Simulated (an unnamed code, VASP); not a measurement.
# PtSe2 in two plane-wave programs

Aim: how closely do two programs agree when they are given the same cell, functional and k mesh? Of the first pair: The cell is taken from a series of runs on this material, whose earlier steps may have relaxed, scaled, displaced or heated it; both programs get it as it stands.

Method: plane waves, with VASP 6.6.1 beside it; PBE, in the unnamed code.

## Step 1: The starting structure

The cell holds 3 atoms: 1 Pt and 2 Se. Its edges and angles: a = 3.650 Å, b = 3.650 Å, c = 20.000 Å, α = 90.0°, β = 90.0°, γ = 120.0°. Vacuum lies along c.

## Step 2: unnamed code: single point, PBE, pair 1

The unnamed code runs on its PAW soft_1 files.

A single point takes one fixed geometry, so differences don't come from the geometry; what else differs is listed under the comparison.

File input.yaml:

```yaml
crystal:
  lattice:
    - [3.65, 0.0, 0.0]
    - [-1.825, 3.16099, 0.0]
    - [0.0, 0.0, 20.0]
  atoms:
    - { symbol: Pt, position: [0.333333, 0.666667, 0.5] }
    - { symbol: Se, position: [0.666667, 0.333333, 0.58325] }
    - { symbol: Se, position: [0.666667, 0.333333, 0.41675] }
  periodic: [true, true, false]
kpoints:
  mp_grid: { grid: [6, 6, 1] }
hamiltonian:
  xc: pbe
  pseudopotentials: { kind: paw, paw: { folder: soft_1 } }
scf:
  occupations: { method: gaussian, width: 0.1 }
output:
  forces: true
  stress: true
  eigenvalues: true
```

On the command line:

```sh
$ dft run input.yaml --threads 4 --pin off --max-ram 16384MiB --backend cpu --events-out ev --progress --plain --runs-dir out
```

Numbers of over 12 decimals in the logs are rounded to 6 here.

What it wrote:

```text
Warning: crystal.periodic: the lattice vector that does not repeat stood 0.000° off the slab's normal, 20.000 Å along it as the deck builds it. The run solves the slab on a vector along the normal, 30.460 Å long, with every atom where it was (on the deck's vector they left 16.67 Å outside them, and the widest stretch free of ions among them is 1.67 Å). A fractional position that the run reports is one of the run's ce [...]
Warning: the atoms were moved onto the symmetric positions of the space group found under crystal.symmetry.tolerance 1.0e-5 (fractional; no operation is sought that the atoms, as they stand in a round, miss by more than twice it, and no atom is moved by as much as it), and the run uses the moved positions. Before a round's move an operation carried an atom to 4.87e-6 Å from where it should land, the largest such dist [...]
crystal.periodic: the lattice vector that does not repeat stood 0.000° off the slab's normal, 20.000 Å along it as the deck builds it. The run solves the slab on a vector along the normal, 30.460 Å long, with every atom where it was (on the deck's vector they left 16.67 Å outside them, and the widest stretch free of ions among them is 1.67 Å). A fractional position that the run reports is one of the run's cell, which [...]
Engine: dft, aarch64-unknown-linux-gnu
Pseudopotentials: kind: paw
Pseudopotential: Pt, paw, valence charge 18, recommended cutoff 420 eV (normal), soft_1/Pt.paw
Pseudopotential: Se, paw, valence charge 16, recommended cutoff 420 eV (normal), soft_1/Se.paw
Functional definition: PBE
  parameter kappa = 0.804
  parameter beta = 0.066725
  exchange = pbe_x(kappa = kappa, mu = beta*pi^2/3)
  correlation = pbe_c(beta = beta)
Crystal: 3 atoms, lattice volume = 351.436 Å³
Basis set: ecut = 420 eV, 6785 PW (Γ), exchange–correlation on 50×50×432 points (8 copies of the dense FFT grid, shifted against one another)
Bands: 30, of which v1, the nominal top of the filled ones, is band 25 counted from 1 (24 counted from 0)
Symmetry: 12 space group operations
Space group: P-6m2 (ITA 187), of the structure as read, at distance tolerance 7.1e-5 Å
k-points: 7 of 36 (time reversal used)
Non-local potential: Pt, projectors of the file, l = 0: 3, l = 1: 2, l = 2: 2, l = 3: 1
Non-local potential: Se, projectors of the file, l = 0: 2, l = 1: 2, l = 2: 3, l = 3: 1
PAW form: soft (Blöchl's): semilocal exchange-correlation on the pseudo side does not see the compensation charge
PAW one-centre angular grid: Pt, 590 points (default); XC on 64 Gauss nodes
PAW one-centre angular grid: Se, 590 points (default); XC on 64 Gauss nodes
Initial density: superposition of atomic densities (neutral atoms: chi_scale 0, normalization atom)
Initial wavefunctions: pseudopotential atomic-orbital guess
Functional: x = pbe(κ = 0.804, μ = 0.219515), c = pbe(β = 0.066725)
SCF iter   1: F=—  HF=-23462.959214 eV  |F-HF|=—  |Δ(HF+E_count)|=         —  Δρ=2.92e-2  dr2=3.54e0  ethr=3.10e-3  ⟨swp⟩=10.9  Hψ=1138  notcnv=0
preconditioner: auto → LDOS  [insulator: Δε(μ)=0.296 eV  Ē_g=8.172 eV  σ=0.100 eV  W_gap=0.74  n_scr=18 (ndim 8)  ℏωp=9.3 eV  f_vac=0.768  D(μ)=4.23/eV (n_scr^D=14)  ε∞_Penn≈2.3  β→1.0]
SCF iter   2: F=—  HF=-23462.507198 eV  |F-HF|=—  |Δ(HF+E_count)|=   4.52e-1  Δρ=9.58e-3  dr2=9.29e-1  ethr=3.10e-3  ⟨swp⟩=3.3  Hψ=550  notcnv=0  defer=5
SCF iter   3: F=—  HF=-23462.432007 eV  |F-HF|=—  |Δ(HF+E_count)|=   7.52e-2  Δρ=7.72e-3  dr2=3.00e-1  ethr=1.86e-3  ⟨swp⟩=3.7  Hψ=430  notcnv=0  defer=5
SCF iter   4: F=—  HF=-23462.374333 eV  |F-HF|=—  |Δ(HF+E_count)|=   5.77e-2  Δρ=1.95e-3  dr2=5.14e-2  ethr=5.99e-4  ⟨swp⟩=3.9  Hψ=538  notcnv=0  defer=4
SCF iter   5: F=—  HF=-23462.366183 eV  |F-HF|=—  |Δ(HF+E_count)|=   8.15e-3  Δρ=5.70e-4  dr2=6.35e-4  ethr=1.03e-4  ⟨swp⟩=2.7  Hψ=319  notcnv=0  defer=4
SCF iter   6: F=—  HF=-23462.365900 eV  |F-HF|=—  |Δ(HF+E_count)|=   2.83e-4  Δρ=1.38e-4  dr2=3.53e-4  ethr=1.27e-6  ⟨swp⟩=3.9  Hψ=443  notcnv=0  defer=4
SCF iter   7: F=—  HF=-23462.365863 eV  |F-HF|=—  |Δ(HF+E_count)|=   3.73e-5  Δρ=4.78e-5  dr2=1.45e-5  ethr=7.05e-7  ⟨swp⟩=2.7  Hψ=315  notcnv=0  defer=4
SCF iter   8: F=—  HF=-23462.365965 eV  |F-HF|=—  |Δ(HF+E_count)|=   1.03e-4  Δρ=1.61e-5  dr2=1.89e-6  ethr=2.90e-8  ⟨swp⟩=3.3  Hψ=389  notcnv=0  defer=4
SCF iter   9: F=—  HF=-23462.365965 eV  |F-HF|=—  |Δ(HF+E_count)|=   4.39e-7  Δρ=6.26e-6  dr2=2.22e-7  ethr=3.78e-9  ⟨swp⟩=3.0  Hψ=399  notcnv=0  defer=4
SCF iter  10: F=-23462.365965 eV  HF=-23462.365965 eV  |F-HF|=1.99e-8  |Δ(HF+E_count)|=   5.32e-8  Δρ=1.61e-6  dr2=1.17e-8  ethr=2.00e-10  ⟨swp⟩=14.1  Hψ=1185  notcnv=0
SCF 1 converged in 10 iterations: F = -23462.365965 eV  dr2 = 1.17e-8
  greatest PAW one-centre occupation: 1.000 electrons in one spin orbital (limit 2), on the Pt atom at site 0 (counted from 0), in its partial waves of l = 0
SCF converged after 10 iterations
Free energy (F): -23462.365965 eV
Harris-Foulkes:  -23462.365965 eV  (|F-HF|=1.99e-8)
Internal energy: -23462.347007 eV  (E = F + TS)
E sigma→0 (E₀):  -23462.356486 eV
Entropy (-TS):   -0.018958 eV (-6.319 meV/atom)
Fermi energy:    -5.042152 eV
--- Per-component energies (eV) ---
  E_band       = -1833.473364
  E_kinetic    = 808.757361
  E_local      = -124793.264228  (includes V_loc(G=0)·N_el)
  E_nonlocal   = -502.708266
  E_hartree    = 61897.663063
  E_xc         = -397.443245
  E_vxc        = -445.266405  (∫ρ·V_xc dr)
  E_paw        = -13745.186850  (= ΣΔE_a)
  E_vpaw       = -696.335661  (= ΣTr[D̂ρ^β])
  E_aug_tail   = 0.000379  (compensation charges beyond the density's cutoff)
  E_ewald      = 53269.834779
  E_smearing   = -0.018958  (= −TS)
  E_closure    = 0.000000  (closes the sum)
  Σ components = -23462.365965   (vs F -23462.365965, Δ=0.00e0)
--- Forces (eV/Å), atoms counted from 1 ---
  atom   1  Pt    -0.00000000     0.00000000     0.00000000
  atom   2  Se     0.00000000    -0.00000000    -1.64354792
  atom   3  Se    -0.00000000    -0.00000000     1.64354792
  max |Σ_I F_I| component: 2.22e-16 eV/Å
--- 2D stress c σ (N/m, compression-positive) ---
       -5.038266       0.000000       0.000000
        0.000000      -5.038266       0.000000
        0.000000       0.000000       0.000000
  P = ½ c Tr σ = -5.0383 N/m
--- Band table (eV; the first three rows and the last of 7) ---
  k-point 0: bands = [... 21 lower, -7.4107, -6.7612, -4.3058, -4.3058, -4.2001, -4.2001, -2.2240, -0.4635, ... 1 higher]
  k-point 1: bands = [... 21 lower, -7.5967, -6.5156, -5.0779, -5.0767, -4.6375, -4.1667, -1.2080 (-1.2080°), -0.0083, ... 1 higher]
  k-point 2: bands = [... 21 lower, -7.7793, -7.2305, -5.8376, -5.4947, -4.6635, -3.9585, -1.2936, 0.3977, ... 1 higher]
  k-point 6: bands = [... 21 lower, -8.1147, -7.3155, -7.0898, -5.3230, -4.7797, -4.0243, -1.1683, 0.0295, ... 1 higher]
  ° read free of the cell's end (the report's vacuum.weakly_bound_levels)
```

It took 2.3 s on 4 threads of Arm Neoverse V1, shared host; peak memory 0.6 GiB.

## Step 3: VASP: single point, PBE, pair 1

The same cell, functional, mesh and smearing now go to VASP, with its own data sets.

Lines of VASP's logs that name or quote its potential files are left out.

File INCAR:

```
SYSTEM = PtSe2
PREC = Accurate
ENCUT = 400
EDIFF = 1E-06
NELM = 120
ISMEAR = 0
SIGMA = 0.1
LREAL = .FALSE.
ALGO = Normal
GGA = PE
NBANDS = 17
LASPH = .TRUE.
LORBIT = 11
LWAVE = .FALSE.
LCHARG = .FALSE.
ISIF = 2
LDIPOL = .TRUE.
IDIPOL = 3
DIPOL = 0.5 0.5 0.5
LVHAR = .TRUE.
GGA_COMPAT = .FALSE.
NELMDL = -8
KPAR = 2
```

File POSCAR:

```
PtSe2
1.0
    3.6500000000      0.0000000000      0.0000000000
   -1.8250000000      3.1609900000      0.0000000000
    0.0000000000      0.0000000000     20.0000000000
Pt Se
1 2
Direct
    0.3333330000      0.6666670000      0.5000000000
    0.6666663333      0.3333336667      0.5832500000
    0.6666663333      0.3333336667      0.4167500000
```

File KPOINTS:

```
Automatic mesh
0
Gamma
6 6 1
0 0 0
```

The projector-augmented-wave data sets are Pt and Se (PBE family, release 64).

On the command line:

```sh
$ mpirun -np 2 vasp_std
```

What it wrote:

```text
[banner, memory and clock lines left out]
running    2 mpi-ranks, on    1 nodes
 distrk:  each k-point on    1 cores,    2 groups
 distr:  one band on    1 cores,    1 groups

 POSCAR found type information on POSCAR PtSe
 POSCAR found :  2 types and       3 ions
 LDA part: xc-table for (Slater+PW92), standard interpolation
 POSCAR, INCAR and KPOINTS ok, starting setup
 FFT: planning ... GRIDC
 FFT: planning ... GRID_SOFT
 FFT: planning ... GRID
 WAVECAR not read
 entering main loop
       N       E                     dE             d eps       ncg     rms          rms(c)
DAV:   1     0.140352354931E+03    0.14035E+03   -0.66341E+03   238   0.784E+02
DAV:   2    -0.106638121043E+01   -0.14142E+03   -0.13651E+03   368   0.157E+02
DAV:   3    -0.129821821290E+02   -0.11916E+02   -0.11816E+02   257   0.567E+01
DAV:   4    -0.131956552762E+02   -0.21347E+00   -0.21317E+00   295   0.863E+00
DAV:   5    -0.131989344789E+02   -0.32792E-02   -0.32790E-02   300   0.105E+00
DAV:   6    -0.131990353081E+02   -0.10083E-03   -0.10083E-03   297   0.177E-01
DAV:   7    -0.131990406821E+02   -0.53740E-05   -0.53739E-05   348   0.367E-02
DAV:   8    -0.131990407871E+02   -0.10501E-06   -0.10508E-06   280   0.406E-03    0.962E+00
DAV:   9    -0.129365642488E+02    0.26248E+00   -0.38070E+00   258   0.172E+01    0.721E+00
DAV:  10    -0.126207211813E+02    0.31584E+00   -0.13507E+00   255   0.110E+01    0.321E+00
DAV:  11    -0.125945903146E+02    0.26131E-01   -0.11788E-01   276   0.245E+00    0.591E-01
DAV:  12    -0.125909484590E+02    0.36419E-02   -0.12014E-02   292   0.999E-01    0.256E-01
DAV:  13    -0.125907358049E+02    0.21265E-03   -0.41722E-03   308   0.389E-01    0.104E-01
DAV:  14    -0.125907069394E+02    0.28866E-04   -0.17698E-04   246   0.953E-02    0.329E-02
DAV:  15    -0.125907046814E+02    0.22580E-05   -0.18305E-05   259   0.250E-02    0.207E-02
DAV:  16    -0.125907213532E+02   -0.16672E-04   -0.14895E-05   257   0.191E-02    0.545E-03
DAV:  17    -0.125907471440E+02   -0.25791E-04   -0.41739E-06   244   0.103E-02    0.416E-03
DAV:  18    -0.125907923652E+02   -0.45221E-04   -0.10800E-05   250   0.108E-02    0.343E-03
DAV:  19    -0.125908089683E+02   -0.16603E-04   -0.14313E-06   228   0.396E-03    0.911E-04
DAV:  20    -0.125908190557E+02   -0.10087E-04   -0.82288E-07   209   0.329E-03    0.106E-03
DAV:  21    -0.125908210832E+02   -0.20276E-05   -0.79233E-08   236   0.128E-03    0.386E-04
DAV:  22    -0.125908223903E+02   -0.13071E-05   -0.12768E-07   217   0.119E-03    0.235E-04
DAV:  23    -0.125908232536E+02   -0.86327E-06   -0.22390E-08   204   0.415E-04
   1 F= -.12590823E+02 E0= -.12581401E+02  d E =-.188442E-01
```

Hardware: 2 MPI ranks of AMD EPYC 7R43 (Zen 3), shared host.

OUTCAR, selected parts (step 3):

```text
ion  position               nearest neighbor table
   1  0.333  0.667  0.500-   2 2.69   3 2.69   2 2.69   3 2.69   2 2.69   3 2.69
   2  0.667  0.333  0.583-   1 2.69   1 2.69   1 2.69
   3  0.667  0.333  0.417-   1 2.69   1 2.69   1 2.69

  LATTYP: Found a hexagonal cell.
 ALAT       =     3.6500000000
 C/A-ratio  =     5.4794520548

 Subroutine GETGRP returns: Found 12 space group operations
 (whereof 12 operations were pure point group operations)

The static configuration has the point symmetry D_3h.

 Found      7 irreducible k-points:

   k-points           NKPTS =      7   k-points in BZ     NKDIM =      7   number of bands    NBANDS=     17

   dimension x,y,z NGX =    24 NGY =   24 NGZ =  140
   dimension x,y,z NGXF=    48 NGYF=   48 NGZF=  280

   ENCUT  =  400.0 eV  29.40 Ry    5.42 a.u.   5.95  5.95 32.61*2*pi/ulx,y,z

   NELECT =      22.0000    total number of electrons

 k-points in reciprocal lattice and weights: Automatic mesh
   0.00000000  0.00000000  0.00000000       0.028
   0.16666667  0.00000000  0.00000000       0.167
   0.33333333  0.00000000  0.00000000       0.167
   0.50000000  0.00000000  0.00000000       0.083
   0.16666667  0.16666667  0.00000000       0.167
   0.33333333  0.16666667  0.00000000       0.333
   0.33333333  0.33333333  0.00000000       0.056

 dipolmoment           0.000000      0.000000     -0.000000 electrons x Angstroem

 average (electrostatic) potential at core
       1 -76.1965       2 -61.0740       3 -61.0740

 E-fermi :  -2.1489

 k-point     1 :       0.0000    0.0000    0.0000
  band No.  band energies     occupation
    ...
      5      -5.7584      2.00000
      6      -5.4963      2.00000
      7      -5.4963      2.00000
      8      -4.5281      2.00000
      9      -3.8610      2.00000
     10      -1.4114      0.00000
     11      -1.4114      0.00000
     12      -1.3024      0.00000
     13      -1.3024      0.00000
     14       0.6737      0.00000
    ...

 k-point     2 :       0.1667    0.0000    0.0000
  band No.  band energies     occupation
    ...
      7      -5.5307      2.00000
      8      -4.7108      2.00000
      9      -3.6151      2.00000
     10      -2.1866      1.40608
     11      -2.1808      1.34825
     12      -1.7398      0.00000
     13      -1.2735      0.00000
     14       1.6897      0.00000
     15       2.9358      0.00000
     16       2.9699      0.00000
    ...

 k-point     3 :       0.3333    0.0000    0.0000
  band No.  band energies     occupation
    ...
      7      -4.9502      2.00000
      8      -4.8869      2.00000
      9      -4.3329      2.00000
     10      -2.9437      2.00000
     11      -2.5963      2.00000
     12      -1.7736      0.00000
     13      -1.0669      0.00000
     14       1.6030      0.00000
     15       3.2947      0.00000
     16       4.0137      0.00000
    ...

  Total       -3.6621737     -3.6621674     -5.5151311      0.0000000      0.0000000      0.0000000
  in kB      -25.4274929    -25.4274491    -38.2930922      0.0000000      0.0000000      0.0000000
  external PRESSURE =     -29.7160114 kB  Pullay stress =       0.0000000 kB

  energy-cutoff  :      400.00
  volume of cell :      230.75
      direct lattice vectors                 reciprocal lattice vectors
     3.650000000  0.000000000  0.000000000     0.273972603  0.158178292  0.000000000
    -1.825000000  3.160990000  0.000000000     0.000000000  0.316356584  0.000000000
     0.000000000  0.000000000 20.000000000     0.000000000  0.000000000  0.050000000

 POSITION                                       TOTAL-FORCE (eV/Angst)
 -----------------------------------------------------------------------------------
     -0.00000      2.10733     10.00000        -0.000000      0.000000      0.000000
      1.82500      1.05366     11.66500         0.000000     -0.000000     -1.648119
      1.82500      1.05366      8.33500         0.000000     -0.000000      1.648119
 -----------------------------------------------------------------------------------
    total drift:                                0.001851     -0.001092      0.000000

  FREE ENERGIE OF THE ION-ELECTRON SYSTEM (eV)
  ---------------------------------------------------
  free  energy   TOTEN  =       -12.5908232536 eV

  energy  without entropy=      -12.5719790223  energy(sigma->0) =      -12.58140114

 vacuum level on the upper side and lower side of the slab         2.898         2.898

 total charge
# of ion       s       p       d       tot
------------------------------------------
    1        0.564   0.453   7.974   8.991
    2        1.499   2.112   0.037   3.648
    3        1.499   2.112   0.037   3.648
--------------------------------------------------
tot          3.562   4.677   8.048  16.287

[... 3 further parts left out ...]
```

The run ends at a pressure of -2.97 GPa, with forces up to 1.6 eV/Å.

## Step 4: Comparison

Known differences besides the potentials themselves: the unnamed code cuts the interaction across the vacuum, VASP repeats the sheet with a dipole correction (LDIPOL); the data sets hold 50 valence electrons in the unnamed code (on its PAW soft_1 files) and 22 in VASP; the cutoff is 420 eV in the unnamed code and 400 eV in VASP. Total energies have different zeros and are not compared.

Forces (eV/Å; atoms numbered as in POSCAR):

| atom | unnamed code x, y, z | VASP x, y, z |
| --- | --- | --- |
| Pt1 | 0.000, 0.000, 0.000 | 0.000, 0.000, 0.000 |
| Se2 | 0.000, 0.000, -1.644 | 0.000, 0.000, -1.648 |
| Se3 | 0.000, 0.000, 1.644 | 0.000, 0.000, 1.648 |

The forces differ by 2.1 meV/Å r.m.s., which is 0.3 % of the r.m.s. force of 0.777 eV/Å (both taken over all components). Where the cell holds vacuum, a pressure given here is an average over it and none of the material.

## Step 5: unnamed code: relaxation, PBE

The two programs are compared at the cell with which this relaxation starts, whose forces are those of its first step.

The structure compared here is the start of the unnamed-code relaxation; VASP solves that cell, so the two are compared at the walk's first step.

input.yaml, the sections that differ from step 2:

```yaml
crystal:
  lattice:
    - [3.5265827077, 0.0, 0.0]
    - [-1.7632913538, 3.0541102134, 0.0]
    - [0.0, 0.0, 30.46]
  atoms:
    - { symbol: Pt, position: [0.3333333333, 0.6666666667, 0.3282994091] }
    - { symbol: Se, position: [0.6666666667, 0.3333333333, 0.3780927269] }
    - { symbol: Se, position: [0.6666666667, 0.3333333333, 0.2785060913] }
  periodic: [true, true, false]
kpoints:
  mp_grid: { grid: [15, 15, 1] }
scf:
  occupations: { method: methfessel_paxton, width: 0.2 }
relax:
  adjacent_minimum: "off"
  f_tol: 0.001
  max_steps: 60
# hamiltonian, output: as in step 2
```

On the command line:

```sh
$ dft run input.yaml --threads 4 --pin off --max-ram 16384MiB --backend cpu --events-out ev --progress --plain --runs-dir out
```

What it wrote:

```text
[...]
--- Relaxed structure (5 steps of the walk, 5 accepted, 0 SCFs on fresh bases) ---
  F+E_penalty+E_count = -23462.66832676 eV   max|allowed force component| = 4.743e-7 eV/Å
  cell:  # Å, volume = 328.0716 Å³
    - [3.526583, -2.8867519696919275e-11, 0.0]
    - [-1.763291, 3.054110, 0.0]
    - [0.0, 0.0, 30.46]
  atoms:
    - { symbol: Pt, position: [0.333333, 0.666667, 0.3282994091] }
    - { symbol: Se, position: [0.666667, 0.333333, 0.378810] }
    - { symbol: Se, position: [0.666667, 0.333333, 0.277789] }
[key lines of the parts left out:]
SCF converged after 4 iterations
Free energy (F): -23462.668327 eV
Fermi energy:    -4.739314 eV
P = ½ c Tr σ = 1.9330 N/m
```

The job ended after 32 s (4 threads of Arm Neoverse V1, shared host; peak memory 0.73 GiB).

(Part 1 of 2 ends here.)

[Lines on the potential files, build, host, timing and source positions are cut from VASP's logs without a mark.]

[Logs are printed without paths, hosts, clocks, repeated set-up lines and the standing remarks that a program may print on its own settings, such as how far it seeks lower states.]

[Hosts, paths, dates, database ids (printed as entryN), source tags and the programs' standing remarks are cut or masked in the printed files.]

[VASP runs that did not converge can be left out without a line of their own.]
